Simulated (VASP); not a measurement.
# BaAuS: single point with PBE

The system is BaAuS.

```
CELL_PARAMETERS angstrom
3.14200 3.91255 0.00000
3.14200 -3.91255 0.00000
0.00000 0.00000 -6.49932
ATOMIC_POSITIONS crystal
Ba 0.37244 0.62659 0.74882
Ba 0.62602 0.37202 0.25053
Au 0.00021 0.99952 0.00065
Au 0.00070 0.00177 0.49959
S 0.79323 0.20864 0.75124
S 0.20776 0.78940 0.25008
```

The cell was built by a generator and needn't be a form met in nature.

```
Program                : VASP 6.6.1
Task                   : single point
Functional             : PBE
Potentials or basis    : VASP PAW PBE potentials, release 64 (Ba_sv, Au, S)
Cutoff                 : 520 eV
k mesh                 : 3 × 3 × 3
Occupations            : gaussian, width 0.1 eV
Spin                   : no spin polarisation
Dipole correction      : no
Further INCAR settings : ALGO = Fast; EDIFF = 1e-06; NBANDS = 36
```

```json
{
  "Pressure": "4.2 GPa",
  "Largest force": "1.411 eV/Å",
  "Band gap on the k mesh": "none (metal or under the smearing width)"
}
```

Forces on the atoms (eV/Å):
```
Ba   0.021 -0.139 -0.026
Ba   0.003  0.148  0.014
Au   0.003  0.027 -0.021
Au  -0.004  0.039  0.014
S   -0.027 -1.411  0.034
S    0.004  1.337 -0.014
```

Stress tensor (GPa, compression positive):
```
-0.09 -0.01  0.00
-0.01  6.73 -0.05
 0.00 -0.05  5.95
```

Levels at points of the mesh, in eV from the Fermi level:
| k point | band 25 | band 26 | band 27 | band 28 | band 29 | band 30 |
| --- | --- | --- | --- | --- | --- | --- |
| (0.00, 0.00, 0.00) | -3.21 | -2.53 | -0.67 | -0.61 | -0.02 | 0.99 |

Run time: 100 s on 1 thread of Intel(R) Xeon(R) Platinum 8488C (Sapphire Rapids), with other jobs on the host, peak memory 0.3 GiB.

Caveat: the k mesh is coarse (spacing up to 0.43 Å⁻¹), so the values aren't converged; forces of over 1 eV/Å show positions far from the minimum, so gaps and moduli don't describe the material at rest. Spin-orbit coupling is left out, which matters for the levels of Au, Ba.
